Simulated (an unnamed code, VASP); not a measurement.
# Y2NO2 in two plane-wave programs, part 2 of 3

One calculation is typed for both programs; each brings its own data sets. How far apart do they land? The cell is taken from a series of runs on this material, whose earlier steps may have relaxed, scaled, displaced or heated it; both programs get it as it stands.

VASP 6.6.1 and the unnamed code.

So far: Set-up; the unnamed code: zone-centre phonons, PBEsol.

**3. VASP: zone-centre phonons, PBEsol**

Level of this step: PBEsol; plane waves and PAW (N, Y_sv, O) (VASP).

The same cell, functional, mesh and smearing now go to VASP, with its own data sets.

Lines of VASP's logs that name or quote its potential files are left out.

Input file INCAR:

```
SYSTEM = Y2NO2
PREC = Accurate
ENCUT = 600
EDIFF = 1E-08
NELM = 120
ISMEAR = 1
SIGMA = 0.2
LREAL = .FALSE.
ALGO = Normal
GGA = PS
NBANDS = 25
LASPH = .TRUE.
LORBIT = 11
LWAVE = .FALSE.
LCHARG = .FALSE.
ISIF = 2
IBRION = 8
GGA_COMPAT = .FALSE.
NELMDL = -8
KPAR = 2
```

Input file POSCAR:

```
Y2NO2
1.0
    3.5090772296      0.0000000000      0.0000000000
   -1.7545386148      3.0389500247      0.0000000000
    0.0000000000      0.0000000000     32.6000000000
N Y O
1 2 2
Direct
    0.0000000000      0.0000000000      0.3067484663
    0.3333333333      0.6666666667      0.3530328670
    0.6666666667      0.3333333333      0.2604640656
    0.6666666667      0.3333333333      0.3762943754
    0.3333333333      0.6666666667      0.2372025571
```

Input file KPOINTS:

```
Automatic mesh
0
Gamma
12 12 1
0 0 0
```

The projector-augmented-wave data sets are N, Y_sv and O (PBE family, release 64).

Started as:

```
$ mpirun -np 2 vasp_std
```

Log:

```text
[banner, memory and clock lines left out]
running    2 mpi-ranks, on    1 nodes
 distrk:  each k-point on    1 cores,    2 groups
 distr:  one band on    1 cores,    1 groups

 POSCAR found type information on POSCAR N Y O
 POSCAR found :  3 types and       5 ions
|                                                                             |
|               ----> ADVICE to this user running VASP <----                  |
|                                                                             |
|     You enforced a specific xc type in the INCAR file but a different       |
|     [... a line on the potential file left out ...]
|     I HOPE YOU KNOW WHAT YOU ARE DOING!                                     |
|                                                                             |

 LDA part: xc-table for (Slater+PW92), standard interpolation
 POSCAR, INCAR and KPOINTS ok, starting setup
 FFT: planning ... GRIDC
 FFT: planning ... GRID_SOFT
 FFT: planning ... GRID
 WAVECAR not read
 entering main loop
       N       E                     dE             d eps       ncg     rms          rms(c)
DAV:   1     0.346049180853E+03    0.34605E+03   -0.18517E+04  1142   0.135E+03
DAV:   2     0.121903632889E+01   -0.34483E+03   -0.33910E+03  1377   0.324E+02
DAV:   3    -0.488634058838E+02   -0.50082E+02   -0.49664E+02  1329   0.110E+02
DAV:   4    -0.514254409409E+02   -0.25620E+01   -0.25530E+01  1585   0.250E+01
DAV:   5    -0.514957746520E+02   -0.70334E-01   -0.70323E-01  1402   0.384E+00
DAV:   6    -0.514986305013E+02   -0.28558E-02   -0.28557E-02  1580   0.749E-01
DAV:   7    -0.514986869238E+02   -0.56422E-04   -0.56422E-04  1404   0.100E-01
DAV:   8    -0.514986885036E+02   -0.15798E-05   -0.15785E-05  1556   0.165E-02    0.519E+01
DAV:   9    -0.449574853465E+02    0.65412E+01   -0.40318E+01  1043   0.380E+01    0.490E+01
DAV:  10    -0.447808078443E+02    0.17668E+00   -0.73793E+00  1504   0.170E+01    0.307E+01
DAV:  11    -0.459742294911E+02   -0.11934E+01   -0.11247E+01  1188   0.158E+01    0.876E+00
DAV:  12    -0.444992885936E+02    0.14749E+01   -0.60978E+00  1231   0.138E+01    0.159E+00
DAV:  13    -0.445334319071E+02   -0.34143E-01   -0.59092E-01  1369   0.399E+00    0.141E+00
DAV:  14    -0.445217589593E+02    0.11673E-01   -0.43204E-02  1323   0.104E+00    0.673E-01
[...]
DAV:  27    -0.445181949353E+02   -0.69582E-05   -0.32203E-07   987   0.178E-03    0.243E-04
DAV:  28    -0.445181974318E+02   -0.24965E-05   -0.62519E-08  1016   0.758E-04    0.234E-04
DAV:  29    -0.445181987553E+02   -0.13236E-05   -0.53034E-09   963   0.347E-04    0.231E-04
DAV:  30    -0.445181992376E+02   -0.48224E-06   -0.66658E-10   865   0.241E-04    0.103E-04
DAV:  31    -0.445181994425E+02   -0.20495E-06    0.36134E-10   761   0.136E-04    0.555E-05
DAV:  32    -0.445181994932E+02   -0.50652E-07    0.76175E-10   830   0.950E-05    0.488E-05
DAV:  33    -0.445181995105E+02   -0.17309E-07    0.98477E-10   846   0.573E-05    0.277E-05
DAV:  34    -0.445181995158E+02   -0.53442E-08    0.10589E-09   703   0.397E-05
   1 F= -.44518200E+02 E0= -.44521981E+02  d E =0.113445E-01
 Linear response reoptimize wavefunctions to high precision
DAV:   1    -0.445181995185E+02   -0.26612E-08    0.11214E-09   761   0.204E-05
DAV:   2    -0.445181995185E+02    0.72760E-11    0.11300E-09   727   0.791E-06
DAV:   3    -0.445181995185E+02   -0.40018E-10    0.11219E-09   660   0.432E-06
 Linear response DOF=           6
 Linear response progress:
  Degree of freedom:   1/  6
       N       E                     dE             d eps       ncg     rms          rms(c)
RMM:   1    -0.237150566539E+00   -0.23715E+00   -0.18781E-02  4691   0.190E+00
RMM:   2    -0.225719968173E+00    0.11431E-01   -0.19907E-02  4067   0.467E-01    0.318E-01
[...]
RMM:  18    -0.248679299687E+00   -0.20119E-07    0.11787E-06  2080   0.110E-04    0.203E-05
RMM:  19    -0.248679318837E+00   -0.19151E-07    0.89945E-07  2036   0.895E-05    0.151E-05
RMM:  20    -0.248679370847E+00   -0.52010E-07    0.66235E-07  2071   0.627E-05    0.507E-06
RMM:  21    -0.248679412257E+00   -0.41410E-07    0.25022E-07  2212   0.502E-05    0.213E-06
RMM:  22    -0.248679422045E+00   -0.97876E-08    0.16157E-07  2279   0.411E-05    0.140E-06
RMM:  23    -0.248679431931E+00   -0.98860E-08    0.79220E-08  2193   0.368E-05    0.695E-07
 first order change of Fermi-energy  -0.51235E-02
 force on displaced ion       1 direction 3 :   0.000  -0.000  -8.366
 Linear response progress:
  Degree of freedom:   3/  6
       N       E                     dE             d eps       ncg     rms          rms(c)
RMM:   1    -0.276386621299E+00   -0.27639E+00    0.27520E+00  4625   0.966E+00
RMM:   2    -0.256751024081E+00    0.19636E-01   -0.10712E-01  6532   0.160E+00    0.734E-01
RMM:   3    -0.258399753143E+00   -0.16487E-02   -0.13241E-02  7909   0.498E-01    0.500E-01
RMM:   4    -0.259029377880E+00   -0.62962E-03   -0.23156E-03  8790   0.216E-01    0.685E-02
RMM:   5    -0.259042129822E+00   -0.12752E-04   -0.43358E-04  9169   0.857E-02    0.287E-02
RMM:   6    -0.259012721427E+00    0.29408E-04   -0.11834E-04  9502   0.395E-02    0.165E-02
RMM:   7    -0.258942836619E+00    0.69885E-04   -0.63169E-05  9505   0.191E-02    0.805E-03
RMM:   8    -0.258902489561E+00    0.40347E-04   -0.34832E-05  9586   0.103E-02    0.228E-03
[...]
RMM:  21    -0.258893601034E+00   -0.12922E-06   -0.19966E-07  8726   0.116E-04    0.204E-04
 first order change of Fermi-energy   0.30039E-04
 force on displaced ion       2 direction 1 : -10.462   0.004  -0.001
 Linear response progress:
  Degree of freedom:   4/  6
       N       E                     dE             d eps       ncg     rms          rms(c)
RMM:   1    -0.400882799933E+00   -0.40088E+00    0.20620E+00  1249   0.866E+00
RMM:   2    -0.391752717133E+00    0.91301E-02   -0.10674E-01  1666   0.154E+00    0.326E-01
RMM:   3    -0.394057510501E+00   -0.23048E-02   -0.17593E-02  1780   0.591E-01    0.248E-01
RMM:   4    -0.394325704763E+00   -0.26819E-03   -0.32008E-03  2078   0.246E-01    0.177E-01
RMM:   5    -0.394566686156E+00   -0.24098E-03   -0.10596E-03  2175   0.118E-01    0.373E-02
RMM:   6    -0.394461012336E+00    0.10567E-03   -0.30392E-04  2300   0.540E-02    0.176E-02
RMM:   7    -0.394405390294E+00    0.55622E-04   -0.53840E-05  2414   0.259E-02    0.815E-03
RMM:   8    -0.394395205368E+00    0.10185E-04   -0.21029E-05  2441   0.131E-02    0.552E-03
RMM:   9    -0.394378916942E+00    0.16288E-04    0.51471E-08  2243   0.893E-03    0.179E-03
RMM:  10    -0.394379133436E+00   -0.21649E-06   -0.32047E-05  2339   0.529E-03    0.116E-03
RMM:  11    -0.394382648758E+00   -0.35153E-05   -0.37497E-05  2333   0.352E-03    0.900E-04
RMM:  12    -0.394389354882E+00   -0.67061E-05    0.11167E-05  2244   0.297E-03    0.609E-04
RMM:  13    -0.394398889611E+00   -0.95347E-05    0.12321E-05  2286   0.279E-03    0.475E-04
RMM:  14    -0.394399421475E+00   -0.53186E-06    0.91613E-06  2406   0.140E-03    0.179E-04
[...]
RMM:  23    -0.394402996891E+00    0.20818E-07    0.81255E-07  2233   0.119E-04    0.885E-06
RMM:  24    -0.394403057517E+00   -0.60626E-07    0.61234E-07  2156   0.108E-04    0.950E-06
RMM:  25    -0.394403076551E+00   -0.19034E-07    0.42835E-07  2323   0.910E-05    0.777E-06
RMM:  26    -0.394403099835E+00   -0.23284E-07    0.23041E-07  2319   0.813E-05    0.612E-06
RMM:  27    -0.394403142781E+00   -0.42946E-07    0.17093E-07  2219   0.766E-05    0.212E-06
RMM:  28    -0.394403180697E+00   -0.37916E-07    0.13552E-07  2125   0.759E-05    0.359E-06
RMM:  29    -0.394403170250E+00    0.10447E-07    0.75487E-08  2273   0.696E-05    0.135E-06
RMM:  30    -0.394403169385E+00    0.86493E-09    0.39003E-08  2074   0.676E-05    0.524E-07
 first order change of Fermi-energy   0.28216E+01
 force on displaced ion       2 direction 3 :   0.000  -0.000 -10.615
 Linear response progress:
  Degree of freedom:   5/  6
       N       E                     dE             d eps       ncg     rms          rms(c)
RMM:   1    -0.382327753381E+00   -0.38233E+00    0.10474E-01  8452   0.332E+00
RMM:   2    -0.359731161464E+00    0.22597E-01   -0.24063E-02  7096   0.714E-01    0.864E-01
RMM:   3    -0.361493747464E+00   -0.17626E-02   -0.47153E-03  7699   0.264E-01    0.507E-01
RMM:   4    -0.363511786342E+00   -0.20180E-02   -0.11082E-03  7220   0.180E-01    0.265E-02
RMM:   5    -0.363392259936E+00    0.11953E-03   -0.40593E-04  8544   0.653E-02    0.196E-02
RMM:   6    -0.363381587139E+00    0.10673E-04   -0.50218E-05  8900   0.237E-02    0.191E-02
RMM:   7    -0.363362924504E+00    0.18663E-04   -0.52977E-05  9030   0.987E-03    0.129E-02
RMM:   8    -0.363322870671E+00    0.40054E-04   -0.27003E-05  7693   0.995E-03    0.841E-03
RMM:   9    -0.363324436947E+00   -0.15663E-05   -0.24630E-05  9135   0.382E-03    0.484E-03
RMM:  10    -0.363333076842E+00   -0.86399E-05   -0.12148E-05  8507   0.228E-03    0.139E-03
RMM:  11    -0.363339298439E+00   -0.62216E-05    0.82674E-07  8816   0.134E-03    0.395E-04
RMM:  12    -0.363339464941E+00   -0.16650E-06    0.24810E-06  9612   0.599E-04    0.383E-04
RMM:  13    -0.363339535596E+00   -0.70655E-07   -0.39441E-07  9103   0.282E-04    0.182E-04
RMM:  14    -0.363339464809E+00    0.70787E-07   -0.46649E-07  9306   0.157E-04    0.631E-05
RMM:  15    -0.363339360077E+00    0.10473E-06   -0.21704E-07  9393   0.889E-05    0.206E-05
RMM:  16    -0.363339403446E+00   -0.43369E-07   -0.21371E-07  9593   0.541E-05    0.912E-06
RMM:  17    -0.363339404632E+00   -0.11863E-08   -0.54353E-08  9452   0.396E-05    0.759E-06
 first order change of Fermi-energy  -0.89556E-04
 force on displaced ion       4 direction 1 :  -9.456   0.002  -0.000
 Linear response progress:
  Degree of freedom:   6/  6
       N       E                     dE             d eps       ncg     rms          rms(c)
RMM:   1    -0.405146499920E+00   -0.40515E+00    0.98705E-02  2022   0.310E+00
RMM:   2    -0.385849265004E+00    0.19297E-01   -0.22524E-02  1659   0.695E-01    0.505E-01
RMM:   3    -0.386980071137E+00   -0.11308E-02   -0.41817E-03  1893   0.245E-01    0.360E-01
RMM:   4    -0.388181007668E+00   -0.12009E-02   -0.16104E-03  1846   0.179E-01    0.101E-01
RMM:   5    -0.388042641882E+00    0.13837E-03   -0.64139E-04  1897   0.112E-01    0.327E-02
RMM:   6    -0.387900334068E+00    0.14231E-03   -0.83546E-05  2036   0.365E-02    0.191E-02
RMM:   7    -0.387785810790E+00    0.11452E-03   -0.18504E-05  2058   0.174E-02    0.821E-03
RMM:   8    -0.387744009187E+00    0.41802E-04   -0.53076E-06  2055   0.932E-03    0.432E-03
RMM:   9    -0.387735020752E+00    0.89884E-05   -0.46009E-07  2148   0.497E-03    0.262E-03
RMM:  10    -0.387727152097E+00    0.78687E-05   -0.24640E-07  2202   0.265E-03    0.145E-03
RMM:  11    -0.387704027120E+00    0.23125E-04    0.14164E-06  1972   0.428E-03    0.854E-04
RMM:  12    -0.387702497657E+00    0.15295E-05   -0.37330E-08  2200   0.121E-03    0.669E-04
RMM:  13    -0.387694662956E+00    0.78347E-05    0.68724E-07  2134   0.166E-03    0.314E-04
RMM:  14    -0.387691364414E+00    0.32985E-05    0.27084E-06  2239   0.753E-04    0.160E-04
RMM:  15    -0.387691419023E+00   -0.54609E-07   -0.45753E-08  2208   0.580E-04    0.169E-04
RMM:  16    -0.387691307938E+00    0.11108E-06   -0.21281E-07  2156   0.471E-04    0.751E-05
RMM:  17    -0.387691340043E+00   -0.32105E-07    0.82197E-07  2180   0.204E-04    0.523E-05
RMM:  18    -0.387691222758E+00    0.11728E-06    0.90328E-07  2110   0.154E-04    0.274E-05
RMM:  19    -0.387691127690E+00    0.95068E-07    0.81703E-08  2172   0.956E-05    0.115E-05
RMM:  20    -0.387691137056E+00   -0.93665E-08   -0.15632E-09  1995   0.126E-04    0.995E-06
 first order change of Fermi-energy  -0.24691E+01
 force on displaced ion       4 direction 3 :   0.000   0.000  -8.136
 Linear response finished
```

(Part 2 of 3 ends here.)

[Lines on the potential files, build, host, timing and source positions are cut from VASP's logs without a mark.]

[Logs are printed without paths, hosts, clocks, repeated set-up lines and the standing remarks that a program may print on its own settings, such as how far it seeks lower states.]

[Hosts, paths, dates, database ids (printed as entryN), source tags and the programs' standing remarks are cut or masked in the printed files.]

[VASP runs that did not converge can be left out without a line of their own.]
